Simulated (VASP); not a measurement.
Write the native input for VASP 6.6.1 that does the following.

```
Task                   : single point
Functional             : PBE
Potentials or basis    : VASP PAW PBE potentials, release 64 (Cu, C)
Cutoff                 : 520 eV
k mesh                 : 12 × 12 × 1
Occupations            : fermi-dirac, width 0.05 eV
Spin                   : no spin polarisation
Further INCAR settings : ALGO = Normal; EDIFF = 1e-06; NBANDS = 40
```

The structure of Cu5C2 lies in POSCAR:

```
Cu5C2
1.0
    2.5560000000      0.0000000000      0.0000000000
   -1.2780000000      2.2135609321      0.0000000000
    0.0000000000      0.0000000000     24.2480000000
Cu C
5 2
Direct
    0.0000000000      0.0000000000      0.2680633454
    0.3333333333      0.6666666667      0.3541322996
    0.6666666667      0.3333333333      0.4402012537
    0.0000000000      0.0000000000      0.5262702079
    0.3333333333      0.6666666667      0.6123391620
    0.3333333333      0.6666666667      0.7319366546
    0.6666666667      0.3333333333      0.7319366546
```

The cell was built by a generator and needn't be a form met in nature.

One way to write it, as run:

INCAR

```
ALGO = Normal
EDIFF = 1E-6
ENCUT = 520
GGA = PE
ISIF = 2
ISMEAR = -1
LASPH = True
LCHARG = True
LELF = True
LREAL = False
LVACPOTAV = True
LVHAR = True
LWAVE = False
NBANDS = 40
NELM = 100
PREC = Accurate
SIGMA = 0.05
```

KPOINTS

```
k-points
0
Gamma
  12 12 1
```

Potentials or basis: VASP PAW PBE potentials, release 64 (Cu, C).

Run with:

```sh
$ cat potpaw_PBE.64/Cu/POTCAR potpaw_PBE.64/C/POTCAR > POTCAR
$ mpirun -np 1 vasp_std > vasp.out
```

Results of the run:

```json
{
 "Largest force": "0.202 eV/Å",
 "Band gap on the k mesh": "none (metal or under the smearing width)"
}
```

Run time: 2.3 min on 1 thread of AMD EPYC 9R45 96-Core Processor (Zen 5), on a shared host, peak memory 0.26 GiB.
